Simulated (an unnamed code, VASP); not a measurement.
**Cross-check of NiS2 (1T-NiS2 3 layers, AA) between VASP and the unnamed code**

One calculation is typed for both programs; each brings its own data sets. How far apart do they land? Of the first pair: The structure shown is the start of the unnamed-code relaxation below; VASP solves that cell, so the two are compared at the walk's first step.

Program: the unnamed code. Level of theory: plane waves, with VASP 6.6.1 beside it; PBE with D3(BJ). Results are calculated unless marked as measured.

## 1. The structure

The cell holds 9 atoms: 6 S and 3 Ni. Cell: a = 3.350 Å, b = 3.350 Å, c = 55.212 Å, α = 90.0°, β = 90.0°, γ = 120.0°. Vacuum lies along c.

## 2. The unnamed code: relaxation, PBE with D3(BJ)

The unnamed code runs on its PAW soft_1 files.

The two programs are compared at the cell with which this relaxation starts, whose forces are those of its first step.

File input.yaml:

```yaml
crystal:
  lattice:
    - [3.35, 0.0, 0.0]
    - [-1.675, 2.9011851027, 0.0]
    - [0.0, 0.0, 55.2122382174]
  atoms:
    - { symbol: S, position: [0.6666666667, 0.3333333333, 0.3903120159] }
    - { symbol: Ni, position: [0.0, 0.0, 0.4087627508] }
    - { symbol: S, position: [0.3333333333, 0.6666666667, 0.4272134857] }
    - { symbol: S, position: [0.6666666667, 0.3333333333, 0.4815492651] }
    - { symbol: Ni, position: [0.0, 0.0, 0.5] }
    - { symbol: S, position: [0.3333333333, 0.6666666667, 0.5184507349] }
    - { symbol: S, position: [0.6666666667, 0.3333333333, 0.5727865143] }
    - { symbol: Ni, position: [0.0, 0.0, 0.5912372492] }
    - { symbol: S, position: [0.3333333333, 0.6666666667, 0.6096879841] }
  periodic: [true, true, false]
kpoints:
  mp_grid: { grid: [12, 12, 1] }
hamiltonian:
  xc: pbe
  dispersion: d3bj
  pseudopotentials: { kind: paw, paw: { folder: soft_1 } }
scf:
  occupations: { method: fermi_dirac, width: 0.05 }
  convergence: { dr2_threshold: 1.0e-09 }
relax:
  f_tol: 0.004
  max_steps: 90
  cell: {}
output:
  write_potential: true
  write_density: true
  volumetric_format: npy
```

Run with:

```
$ dft run input.yaml --threads 4 --pin off --max-ram 8192MiB --backend cpu --events-out ev --progress --plain --runs-dir out
```

Numbers of over 12 decimals in the logs are rounded to 6 here.

The program printed:

```text
Warning: relax.cell: scf.convergence.dr2_threshold = 1e-9 eV is looser than the 1.84067494448e-10 eV advised for a relaxation that steers and ends on the stress (1e-10 eV for each atom of the cell: 9, times the square of relax.cell.stress_2d_tol = 0.05 N/m over 22.1 Å (the atoms' height at the walk's start and 5 Å past either face), 2.261e-2 GPa, over a crystal's default 0.05). What an SCF threshold leaves in a stress goes as its square root, and in the free energy as the threshold itself, and one threshold admits the most on a small cell: [figures from the program's tests cut] Set scf.convergence.dr2_threshold to 1.84067494448e-10 eV or tighter. [rest of the remark cut]
Engine: dft, x86_64-unknown-linux-gnu
Pseudopotentials: kind: paw
Pseudopotential: S, paw, valence charge 6, recommended cutoff 420 eV (normal), soft_1/S.paw
Pseudopotential: Ni, paw, valence charge 18, recommended cutoff 420 eV (normal), soft_1/Ni.paw
Functional definition: PBE
  parameter kappa = 0.804
  parameter beta = 0.066725
  exchange = pbe_x(kappa = kappa, mu = beta*pi^2/3)
  correlation = pbe_c(beta = beta)
Crystal: 9 atoms, lattice volume = 536.606 Å³
Basis set: ecut = 420 eV, 10637 PW (Γ), exchange–correlation on 48×48×750 points (8 copies of the dense FFT grid, shifted against one another)
Bands: 54, of which v1, the nominal top of the filled ones, is band 45 counted from 1 (44 counted from 0)
Symmetry: 12 space group operations
Space group: P-3m1 (ITA 164), of the structure as read, at distance tolerance 8.1e-5 Å
k-points: 19 of 144
Non-local potential: S, projectors of the file, l = 0: 2, l = 1: 2, l = 2: 1
Non-local potential: Ni, projectors of the file, l = 0: 3, l = 1: 2, l = 2: 3, l = 3: 1
PAW form: soft (Blöchl's): semilocal exchange-correlation on the pseudo side does not see the compensation charge
PAW one-centre angular grid: S, 110 points (default); XC on 64 Gauss nodes
PAW one-centre angular grid: Ni, 590 points (default); XC on 64 Gauss nodes
Initial density: superposition of atomic densities (neutral atoms: chi_scale 0, normalization atom)
Initial wavefunctions: pseudopotential atomic-orbital guess
Functional: x = pbe(κ = 0.804, μ = 0.219515), c = pbe(β = 0.066725)
SCF iter   1: F=—  HF=-22937.089868 eV  |F-HF|=—  |Δ(HF+E_count)|=         —  Δρ=3.90e-2  dr2=9.42e0  ethr=3.10e-3  ⟨swp⟩=23.1  Hψ=8921  notcnv=0
preconditioner: auto → LDOS  [metal: Δε(μ)=0.039 eV  Ē_g=8.399 eV  σ=0.050 eV  W_gap=0.19  n_scr=34 (ndim 8)  ℏωp=13.0 eV  f_vac=0.715  D(μ)=4.31/eV (n_scr^D=20)  β→1.0]
SCF iter   2: F=—  HF=-22935.772866 eV  |F-HF|=—  |Δ(HF+E_count)|=    1.32e0  Δρ=2.60e-2  dr2=3.22e0  ethr=3.10e-3  ⟨swp⟩=5.2  Hψ=2437  notcnv=0
SCF iter   3: F=—  HF=-22935.745152 eV  |F-HF|=—  |Δ(HF+E_count)|=   2.77e-2  Δρ=1.93e-2  dr2=1.63e0  ethr=3.10e-3  ⟨swp⟩=4.6  Hψ=2256  notcnv=0  defer=3
SCF iter   4: F=—  HF=-22935.615092 eV  |F-HF|=—  |Δ(HF+E_count)|=   1.30e-1  Δρ=8.38e-3  dr2=3.48e-1  ethr=1.81e-3  ⟨swp⟩=2.2  Hψ=1249  notcnv=0  defer=3
SCF iter   5: F=—  HF=-22935.592374 eV  |F-HF|=—  |Δ(HF+E_count)|=   2.27e-2  Δρ=6.40e-4  dr2=5.19e-3  ethr=3.86e-4  ⟨swp⟩=3.5  Hψ=1753  notcnv=0  defer=2
SCF iter   6: F=—  HF=-22935.594355 eV  |F-HF|=—  |Δ(HF+E_count)|=   1.98e-3  Δρ=1.83e-3  dr2=1.11e-2  ethr=5.76e-6  ⟨swp⟩=3.4  Hψ=2683  notcnv=0  defer=1
SCF iter   7: F=—  HF=-22935.593253 eV  |F-HF|=—  |Δ(HF+E_count)|=   1.10e-3  Δρ=5.10e-4  dr2=1.09e-3  ethr=5.76e-6  ⟨swp⟩=2.6  Hψ=1708  notcnv=0  defer=1
SCF iter   8: F=—  HF=-22935.593107 eV  |F-HF|=—  |Δ(HF+E_count)|=   1.46e-4  Δρ=6.04e-5  dr2=2.44e-5  ethr=1.21e-6  ⟨swp⟩=3.2  Hψ=2174  notcnv=0  defer=1
SCF iter   9: F=—  HF=-22935.593020 eV  |F-HF|=—  |Δ(HF+E_count)|=   8.74e-5  Δρ=1.70e-5  dr2=4.69e-6  ethr=2.71e-8  ⟨swp⟩=3.2  Hψ=2272  notcnv=0  defer=1
SCF iter  10: F=—  HF=-22935.592843 eV  |F-HF|=—  |Δ(HF+E_count)|=   1.77e-4  Δρ=1.28e-5  dr2=7.15e-7  ethr=5.22e-9  ⟨swp⟩=2.6  Hψ=1825  notcnv=0  defer=1
SCF iter  11: F=—  HF=-22935.592843 eV  |F-HF|=—  |Δ(HF+E_count)|=   1.67e-7  Δρ=1.11e-5  dr2=4.36e-7  ethr=7.94e-10  ⟨swp⟩=2.9  Hψ=2357  notcnv=0  defer=1
SCF iter  12: F=—  HF=-22935.592843 eV  |F-HF|=—  |Δ(HF+E_count)|=   5.22e-8  Δρ=1.49e-6  dr2=2.78e-8  ethr=4.85e-10  ⟨swp⟩=3.1  Hψ=2132  notcnv=0  defer=1
SCF iter  13: F=—  HF=-22935.592843 eV  |F-HF|=—  |Δ(HF+E_count)|=   6.67e-9  Δρ=8.85e-7  dr2=7.26e-9  ethr=3.09e-11  ⟨swp⟩=2.2  Hψ=1433  notcnv=0  defer=1
[...]
SCF iter   4: F=—  HF=-22936.579987 eV  |F-HF|=—  |Δ(HF+E_count)|=   8.23e-9  Δρ=1.46e-6  dr2=9.99e-9  ethr=1.87e-11  ⟨swp⟩=2.0  Hψ=1580  notcnv=0
SCF iter   5: F=—  HF=-22936.579987 eV  |F-HF|=—  |Δ(HF+E_count)|=   2.24e-9  Δρ=1.29e-6  dr2=6.61e-9  ethr=1.11e-11  ⟨swp⟩=1.2  Hψ=1156  notcnv=0
SCF iter   6: F=—  HF=-22936.579987 eV  |F-HF|=—  |Δ(HF+E_count)|=   3.18e-9  Δρ=7.34e-7  dr2=1.80e-9  ethr=7.35e-12  ⟨swp⟩=2.2  Hψ=1584  notcnv=0
SCF iter   7: F=—  HF=-22936.579987 eV  |F-HF|=—  |Δ(HF+E_count)|=   1.47e-9  Δρ=6.94e-7  dr2=2.70e-9  ethr=1.11e-12  ⟨swp⟩=17.6  Hψ=8758  notcnv=0
SCF iter   8: F=-22936.579987 eV  HF=-22936.579987 eV  |F-HF|=1.23e-9  |Δ(HF+E_count)|=  4.69e-10  Δρ=3.91e-7  dr2=8.50e-10  ethr=1.11e-12  ⟨swp⟩=8.7  Hψ=7885  notcnv=0
SCF 9 converged in 8 iterations: F = -22936.579987 eV  dr2 = 8.50e-10
relax step   9: F+E_penalty+E_count = -22936.57998748 eV  Δ(F+E_penalty+E_count) = +9.260e-6 eV  max|allowed force component| = 1.372e-3 eV/Å  Δτ_max = 0.0000 Å  P = -0.007 N/m  Ω = 536.487 Å³  fix = [c, alpha, beta]  reactions: c -0.000 N/m  stress off target by 7.38e-3 N/m on what of the cell is left free  SCF on the basis re-selected at this cell (its energy is not comparable with the rows above)  (8 SCF iters)
basis re-selected at this cell: Δ(F+E_penalty+E_count) = +9.260e-6 eV, ΔP = -0.004 N/m vs the last step (what re-selecting the basis moved, of the pressure what is left beyond the Pulay correction that the steps carried, after the strain that the cell walked since its last selection, with what the two solves' SCF thresholds leave and, on support functions, any second-order correction that the steps lacked; it is no m [...]
WARN: The output density's exchange-correlation potential varies sharply where the density is thin. Do not read a vacuum level from v_tot or v_xc, or from such a field of the output density. On a cell that repeats whose density bears no net charge and no dipole along the vacuum's axis use v_es (v_loc + v_h of the components); under efield.dipole_correction with no amplitude use v_es + v_field, which holds any externa [...]
SCF converged after 8 iterations
Free energy (F): -22936.579987 eV
Harris-Foulkes:  -22936.579987 eV  (|F-HF|=1.23e-9)
Internal energy: -22936.538651 eV  (E = F + TS)
E sigma→0 (E₀):  -22936.559319 eV
Entropy (-TS):   -0.041336 eV (-4.593 meV/atom)
Fermi energy:    -5.523265 eV
--- Per-component energies (eV) ---
  E_band       = -2630.203459
  E_kinetic    = 1650.212944
  E_local      = -728105.638387  (includes V_loc(G=0)·N_el)
  E_nonlocal   = -153.202911
  E_hartree    = 363371.327016
  E_xc         = -872.214739
  E_vxc        = -933.822080  (∫ρ·V_xc dr)
  E_paw        = -8607.969321  (= ΣΔE_a)
  E_vpaw       = -1830.406072  (= ΣTr[D̂ρ^β])
  E_aug_tail   = 0.002707  (compensation charges beyond the density's cutoff)
  E_ewald      = 349784.035731
  E_disp       = -3.091692  (pairwise vdW)
  E_smearing   = -0.041336  (= −TS)
  E_closure    = 0.000000  (closes the sum)
  Σ components = -22936.579987   (vs F -22936.579987, Δ=0.00e0)
--- Forces (eV/Å), atoms counted from 1 ---
  atom   1  S      0.00000000    -0.00000000    -0.00020288
  atom   2  Ni    -0.00000000    -0.00000000     0.00126401
  atom   3  S      0.00000000     0.00000000    -0.00137215
  atom   4  S     -0.00000000    -0.00000000     0.00043354
  atom   5  Ni     0.00000000     0.00000000     0.00000000
  atom   6  S     -0.00000000     0.00000000    -0.00043354
  atom   7  S     -0.00000000    -0.00000000     0.00137215
  atom   8  Ni     0.00000000     0.00000000    -0.00126401
  atom   9  S      0.00000000     0.00000000     0.00020288
  max |Σ_I F_I| component: 3.01e-17 eV/Å
--- 2D stress c σ (N/m, compression-positive) ---
       -0.007379      -0.000000       0.000000
        0.000000      -0.007379       0.000000
        0.000000       0.000000      -0.000000
  P = ½ c Tr σ = -0.0074 N/m
--- Band table (eV; the first three rows and the last of 19) ---
  k-point 0: bands = [... 41 lower, -5.9336, -5.9336, -5.5516, -4.5265, -4.4722, -4.4722, -4.0798, -4.0798, ... 5 higher]
  k-point 1: bands = [... 41 lower, -6.1807, -5.9817, -5.3043, -4.9937, -4.5559, -4.4271, -4.2779, -4.1788, ... 5 higher]
  k-point 2: bands = [... 41 lower, -6.4164, -6.1822, -6.0627, -5.4319, -4.8954, -4.7085, -4.6764, -4.2104, ... 5 higher]
  k-point 18: bands = [... 41 lower, -7.3350, -7.3350, -7.1417, -7.1417, -5.5956, -5.5956, -4.8053, -4.8053, ... 5 higher]
  the weakly bound empty levels are not read free of the cell's end (no_gap_told)
--- Relaxed structure (8 steps of the walk, 8 accepted, 1 SCFs on fresh bases) ---
  F+E_penalty+E_count = -22936.57998748 eV   max|allowed force component| = 1.372e-3 eV/Å   (the final SCF, on the basis selected at the relaxed cell)
  cell:  # Å, volume = 536.4872 Å³
    - [3.349629, 0, 0]
    - [-1.674814, 2.900864, 0]
    - [0, 0, 55.2122382174]
  atoms:
    - { symbol: S, position: [0.666667, 0.333333, 0.397700] }
    - { symbol: Ni, position: [6.284386467538301e-18, 0, 0.419066] }
    - { symbol: S, position: [0.333333, 0.666667, 0.439759] }
    - { symbol: S, position: [0.666667, 0.333333, 0.479007] }
    - { symbol: Ni, position: [0, 0, 0.5] }
    - { symbol: S, position: [0.333333, 0.666667, 0.520993] }
    - { symbol: S, position: [0.666667, 0.333333, 0.560241] }
    - { symbol: Ni, position: [-6.284386467538197e-18, 0, 0.580934] }
    - { symbol: S, position: [0.333333, 0.666667, 0.602300] }
```

Wall time 1.7 min (4 threads of Intel Xeon Platinum 8488C (Sapphire Rapids), shared host); peak memory 1.3 GiB.

Reading the cycles: dr2 is the Hartree energy of the density residual (eV), the measure of convergence; HF is the Harris–Foulkes estimate of the energy, which meets the free energy F at convergence.

[end of part 1 of 2]

[Lines on the potential files, build, host, timing and source positions are cut from VASP's logs without a mark.]

[Logs are printed without paths, hosts, clocks, repeated set-up lines and the standing remarks that a program may print on its own settings, such as how far it seeks lower states.]

[Hosts, paths, dates, database ids (printed as entryN), source tags and the programs' standing remarks are cut or masked in the printed files.]

[VASP runs that did not converge can be left out without a line of their own.]
